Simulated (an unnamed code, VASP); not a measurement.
# Cross-check of SiGe between VASP and the unnamed code, part 2 of 2

One calculation is typed for both programs; each brings its own data sets and cutoff. How far apart do they land? The cell is generated by rule, not measured, and may not be a known phase. The cell is taken from a series of runs on this material, whose earlier steps may have relaxed or scaled it; both programs get it as it stands.

VASP 6.6.1 and the unnamed code.

So far. Step 5 (unnamed code: single point, PBEsol): The run ends at a pressure of 0.14 GPa, with forces up to 0.15 eV/Å.

### Step 6. VASP: single point, PBEsol

Level of this step: PBEsol; plane waves and PAW (Si, Ge_d); invented cell (VASP).

The same cell, functional, mesh and smearing now go to VASP, with its own data sets and cutoff.

Contents of INCAR:

```
SYSTEM = SiGe
PREC = Accurate
ENCUT = 500
EDIFF = 1E-06
NELM = 120
ISMEAR = 1
SIGMA = 0.15
LREAL = .FALSE.
ALGO = Normal
GGA = PS
NBANDS = 44
LORBIT = 11
LWAVE = .FALSE.
LCHARG = .FALSE.
ISIF = 2
LASPH = .TRUE.
GGA_COMPAT = .FALSE.
KPAR = 2
```

Contents of POSCAR:

```
SiGe
1.0
   -3.2009885226      0.0000000000      3.2009885226
   -3.2009885226      3.2009885226      0.0000000000
   -6.4019770452     -3.2009885226     -3.2009885226
Si Ge
4 4
Direct
    0.7536073248      0.7536073248      0.7391780254
    0.4963926752      0.4963926752      0.5108219744
    0.2463926752      0.2463926752      0.2608219744
    0.0036073248      0.0036073248      0.9891780254
    0.8785250559      0.8785250559      0.3644248321
    0.6250000000      0.6250000000      0.1249999999
    0.3714749441      0.3714749441      0.8855751677
    0.1250000000      0.1250000000      0.6249999999
```

Contents of KPOINTS:

```
Automatic mesh
0
Gamma
9 9 8
0 0 0
```

PAW data sets: Si and Ge_d (PBE family, release 64).

Started as:

```bash
> mpirun -np 2 vasp_std
```

Numbers of over 12 decimals in the logs are rounded to 6 here.

Log:

```text
[banner, memory and clock lines left out]
running    2 mpi-ranks, on    1 nodes
[...]
[... a notice as in an earlier step ...]

 LDA part: xc-table for (Slater+PW92), standard interpolation
|                                                                             |
|           W    W    AA    RRRRR   N    N  II  N    N   GGGG   !!!           |
|           W    W   A  A   R    R  NN   N  II  NN   N  G    G  !!!           |
|           W    W  A    A  R    R  N N  N  II  N N  N  G       !!!           |
|           W WW W  AAAAAA  RRRRR   N  N N  II  N  N N  G  GGG   !            |
|           WW  WW  A    A  R   R   N   NN  II  N   NN  G    G                |
|           W    W  A    A  R    R  N    N  II  N    N   GGGG   !!!           |
|                                                                             |
|     Your reciprocal lattice and k-lattice belong to different lattice       |
|     classes:                                                                |
|                                                                             |
|        The reciprocal lattice is rhombohedral (trigonal),                   |
|        whereas your k-lattice is base-centered monoclinic.                  |
|                                                                             |
|     Results are often still useful ...                                      |
|                                                                             |

 POSCAR, INCAR and KPOINTS ok, starting setup
[...]
entering main loop
       N       E                     dE             d eps       ncg     rms          rms(c)
DAV:   1     0.704247655046E+03    0.70425E+03   -0.32149E+04 19572   0.377E+03
DAV:   2     0.922773802249E+02   -0.61197E+03   -0.59592E+03 16280   0.910E+02
DAV:   3    -0.308770798213E+02   -0.12315E+03   -0.11995E+03 18028   0.216E+02
DAV:   4    -0.394921064795E+02   -0.86150E+01   -0.83678E+01 20016   0.607E+01
[...]
DAV:  11    -0.395321064882E+02   -0.69994E-05   -0.71445E-05 25780   0.119E-01    0.941E-03
DAV:  12    -0.395321053845E+02    0.11037E-05   -0.60861E-06 15664   0.242E-02    0.272E-03
DAV:  13    -0.395321051367E+02    0.24781E-06   -0.14996E-06 11432   0.109E-02
   1 F= -.39532105E+02 E0= -.39532788E+02  d E =0.204856E-02
```

Hardware: 2 MPI ranks of AMD EPYC 9R45 (Zen 5), shared host.

OUTCAR, selected parts (step 6):

```text
  Total        0.1375720      0.1375720      0.1375720     -0.5093802     -0.5093802     -0.5093802
  in kB        1.6800737      1.6800737      1.6800737     -6.2207147     -6.2207147     -6.2207147
  external PRESSURE =       1.6800737 kB  Pullay stress =       0.0000000 kB

 POSITION                                       TOTAL-FORCE (eV/Angst)
 -----------------------------------------------------------------------------------
     -9.55678      0.04619      0.04619         0.066240      0.066240      0.066240
     -6.44817     -0.04619     -0.04619        -0.066240     -0.066240     -0.066240
     -3.24718     -0.04619     -0.04619        -0.023445     -0.023445     -0.023445
     -6.35579     -3.15480     -3.15480         0.023445      0.023445      0.023445
     -7.95734      1.64563      1.64563         0.084314      0.084314      0.084314
     -4.80148      1.60049      1.60049        -0.000000      0.000000      0.000000
     -8.04761     -1.64563     -1.64563        -0.084314     -0.084314     -0.084314
     -4.80148     -1.60049     -1.60049        -0.000000      0.000000      0.000000
 -----------------------------------------------------------------------------------
    total drift:                               -0.000000      0.000000      0.000000

  FREE ENERGIE OF THE ION-ELECTRON SYSTEM (eV)
  ---------------------------------------------------
  free  energy   TOTEN  =       -39.5321051367 eV

  energy  without entropy=      -39.5341536936  energy(sigma->0) =      -39.53278799

[... 3 further parts left out ...]
[key lines of the parts left out:]
E-fermi :   8.2531
```

The run ends at a pressure of 0.17 GPa, with forces up to 0.15 eV/Å.

### Step 7. Differences

The two programs side by side:

```tsv
quantity	unnamed code	VASP	difference
pressure (GPa)	0.14	0.17	-0.03
```

Forces (eV/Å; atoms numbered as in POSCAR):

```tsv
atom	unnamed code x, y, z	VASP x, y, z
Si1	0.066, 0.066, 0.066	0.066, 0.066, 0.066
Si2	-0.066, -0.066, -0.066	-0.066, -0.066, -0.066
Si3	-0.022, -0.024, -0.024	-0.023, -0.023, -0.023
Si4	0.022, 0.024, 0.024	0.023, 0.023, 0.023
Ge5	0.085, 0.084, 0.084	0.084, 0.084, 0.084
Ge6	0.000, 0.000, 0.000	0.000, 0.000, 0.000
Ge7	-0.085, -0.084, -0.084	-0.084, -0.084, -0.084
Ge8	0.000, 0.000, 0.000	0.000, 0.000, 0.000
```

The forces differ by 0.5 meV/Å r.m.s., which is 0.8 % of the r.m.s. force of 0.05 eV/Å (both taken over all components).

### Step 8. The unnamed code: single point, PBEsol

A single point gives forces, pressure and levels at one fixed geometry, so differences don't come from the geometry; what else differs is listed under the comparison.

The cell is taken from a series of runs on this material, whose earlier steps may have relaxed or scaled it; both programs get it as it stands.

Contents of input.yaml:

```yaml
crystal:
  lattice:
    - [-3.2009885226, 0.0, 3.2009885226]
    - [-3.2009885226, 3.2009885226, 0.0]
    - [-6.4019770452, -3.2009885226, -3.2009885226]
  atoms:
    - { symbol: Si, position: [0.7563128185, 0.7563128185, 0.7310615446] }
    - { symbol: Si, position: [0.4936871815, 0.4936871815, 0.5189384554] }
    - { symbol: Si, position: [0.2436871815, 0.2436871815, 0.2689384554] }
    - { symbol: Si, position: [0.0063128185, 0.0063128185, -0.0189384554] }
    - { symbol: Ge, position: [0.8811688479, 0.8811688479, 0.3564934564] }
    - { symbol: Ge, position: [0.625, 0.625, 0.125] }
    - { symbol: Ge, position: [0.3688311521, 0.3688311521, 0.8935065436] }
    - { symbol: Ge, position: [0.125, 0.125, 0.625] }
kpoints:
  mp_grid: { grid: [9, 9, 8] }
hamiltonian:
  xc: pbesol
scf:
  occupations: { method: methfessel_paxton, width: 0.15 }
output:
  forces: true
  stress: true
  eigenvalues: true
```

Started as:

```bash
> dft run input.yaml --threads 4 --pin off --max-ram 7168MiB --backend cpu --events-out ev --progress --plain --runs-dir out
```

Log:

```text
[...]
Crystal: 8 atoms, lattice volume = 131.194 Å³
Basis set: ecut = 420 eV, 2503 PW (Γ), exchange–correlation on 64×64×108 points (8 copies of the dense FFT grid, shifted against one another)
Bands: 44, of which v1, the nominal top of the filled ones, is band 36 counted from 1 (35 counted from 0)
Symmetry: 4 space group operations
k-points: 185 of 648
[...]
k-point 0: bands = [... 32 lower, 8.5375, 8.5376, 8.8212, 8.8221, 8.8902, 10.3069, 10.5008, 10.5198, ... 4 higher]
  k-point 1: bands = [... 32 lower, 8.2793, 8.2795, 9.1719, 9.1724, 9.5782, 9.7961, 10.3659, 10.3666, ... 4 higher]
  k-point 2: bands = [... 32 lower, 8.2660, 8.3147, 8.8414, 9.7048, 9.7052, 9.9890, 9.9897, 11.0034, ... 4 higher]
  k-point 184: bands = [... 32 lower, 8.8610, 9.0824, 11.6603, 12.0605, 12.1057, 12.2880, 12.4056, 12.4949, ... 4 higher]
[key lines of the parts left out:]
SCF converged after 7 iterations
Free energy (F): -19496.811392 eV
Fermi energy:    10.957086 eV
P = ⅓ Tr σ = 0.2233 GPa (2.233 kbar)
```

Wall time 19 s (4 threads of Arm Neoverse V1, shared host).

The run ends at a pressure of 0.22 GPa, with forces up to 0.21 eV/Å.

### Step 9. VASP: single point, PBEsol

The same cell, functional, mesh and smearing now go to VASP, with its own data sets and cutoff.

INCAR is that of step 6.

Contents of POSCAR:

```
SiGe
1.0
   -3.2009885226      0.0000000000      3.2009885226
   -3.2009885226      3.2009885226      0.0000000000
   -6.4019770452     -3.2009885226     -3.2009885226
Si Ge
4 4
Direct
    0.7563128185      0.7563128185      0.7310615447
    0.4936871815      0.4936871815      0.5189384555
    0.2436871815      0.2436871815      0.2689384555
    0.0063128185      0.0063128185      0.9810615447
    0.8811688479      0.8811688479      0.3564934565
    0.6250000000      0.6250000000      0.1250000001
    0.3688311521      0.3688311521      0.8935065437
    0.1250000000      0.1250000000      0.6250000001
```

KPOINTS is that of step 6.

Started as:

```bash
> mpirun -np 2 vasp_std
```

Log:

```text
[banner, memory and clock lines left out]
running    2 mpi-ranks, on    1 nodes
[...]
[... a notice as in an earlier step ...]

 LDA part: xc-table for (Slater+PW92), standard interpolation
 [... a notice as in an earlier step ...]

 POSCAR, INCAR and KPOINTS ok, starting setup
[...]
entering main loop
       N       E                     dE             d eps       ncg     rms          rms(c)
DAV:   1     0.707594616530E+03    0.70759E+03   -0.32123E+04 19508   0.378E+03
DAV:   2     0.932063629591E+02   -0.61439E+03   -0.59806E+03 16280   0.916E+02
DAV:   3    -0.307237924288E+02   -0.12393E+03   -0.12067E+03 17936   0.217E+02
DAV:   4    -0.395486547296E+02   -0.88249E+01   -0.85689E+01 19944   0.619E+01
[...]
DAV:  11    -0.395749365830E+02   -0.67821E-06   -0.11250E-04 21076   0.154E-01    0.106E-02
DAV:  12    -0.395749357288E+02    0.85426E-06   -0.19276E-05 19500   0.403E-02    0.551E-03
DAV:  13    -0.395749357151E+02    0.13706E-07   -0.13198E-06 10264   0.180E-02
   1 F= -.39574936E+02 E0= -.39575147E+02  d E =0.632392E-03
```

From OUTCAR (step 9):

```text
  Total        0.2149133      0.2149133      0.2149133     -0.4852486     -0.4852486     -0.4852486
  in kB        2.6245905      2.6245905      2.6245905     -5.9260126     -5.9260126     -5.9260126
  external PRESSURE =       2.6245905 kB  Pullay stress =       0.0000000 kB

 POSITION                                       TOTAL-FORCE (eV/Angst)
 -----------------------------------------------------------------------------------
     -9.52214      0.08083      0.08083         0.117217      0.117217      0.117217
     -6.48281     -0.08083     -0.08083        -0.117217     -0.117217     -0.117217
     -3.28182     -0.08083     -0.08083         0.008141      0.008141      0.008141
     -6.32115     -3.12016     -3.12016        -0.008141     -0.008141     -0.008141
     -7.92349      1.67948      1.67948         0.121569      0.121569      0.121569
     -4.80148      1.60049      1.60049         0.000000     -0.000000     -0.000000
     -8.08146     -1.67948     -1.67948        -0.121569     -0.121569     -0.121569
     -4.80148     -1.60049     -1.60049        -0.000000     -0.000000     -0.000000
 -----------------------------------------------------------------------------------
    total drift:                                0.000000     -0.000000     -0.000000

  FREE ENERGIE OF THE ION-ELECTRON SYSTEM (eV)
  ---------------------------------------------------
  free  energy   TOTEN  =       -39.5749357151 eV

  energy  without entropy=      -39.5755681069  energy(sigma->0) =      -39.57514651

[... 2 parts as in an earlier step ...]

[... 1 further part left out ...]
[key lines of the parts left out:]
E-fermi :   8.2382
```

The run ends at a pressure of 0.26 GPa, with forces up to 0.21 eV/Å.

### Step 10. Differences

Both answers:

```tsv
quantity	unnamed code	VASP	difference
pressure (GPa)	0.22	0.26	-0.04
```

Forces (eV/Å; atoms numbered as in POSCAR):

```tsv
atom	unnamed code x, y, z	VASP x, y, z
Si1	0.118, 0.116, 0.116	0.117, 0.117, 0.117
Si2	-0.118, -0.116, -0.116	-0.117, -0.117, -0.117
Si3	0.009, 0.008, 0.008	0.008, 0.008, 0.008
Si4	-0.009, -0.008, -0.008	-0.008, -0.008, -0.008
Ge5	0.122, 0.121, 0.121	0.122, 0.122, 0.122
Ge6	0.000, 0.000, 0.000	0.000, 0.000, 0.000
Ge7	-0.122, -0.121, -0.121	-0.122, -0.122, -0.122
Ge8	0.000, 0.000, 0.000	0.000, 0.000, 0.000
```

The forces differ by 0.8 meV/Å r.m.s., which is 0.9 % of the r.m.s. force of 0.08 eV/Å (both taken over all components).

### Step 11. What came out

| Property | Result |
| --- | --- |
| r.m.s. force difference (single point, PBEsol) | 0.26 % of the r.m.s. force |
| r.m.s. force difference (single point, PBEsol) | 0.45 meV/Å |
| r.m.s. force difference (single point, PBEsol) | 0.75 meV/Å |

The r.m.s. force difference is 0.26 % of the r.m.s. force (single point, PBEsol), within the 3 % picked in this series as the mark of a large difference. 4 further runs on this material are not shown. How closely two codes agree says nothing of how well the functional describes the real material.

[Lines on the potential files, build, host, timing and source positions are cut from VASP's logs without a mark.]

[Logs are printed without paths, hosts, clocks, repeated set-up lines and the standing remarks that a program may print on its own settings, such as how far it seeks lower states.]

[Hosts, paths, dates, database ids (printed as entryN), source tags and the programs' standing remarks are cut or masked in the printed files.]
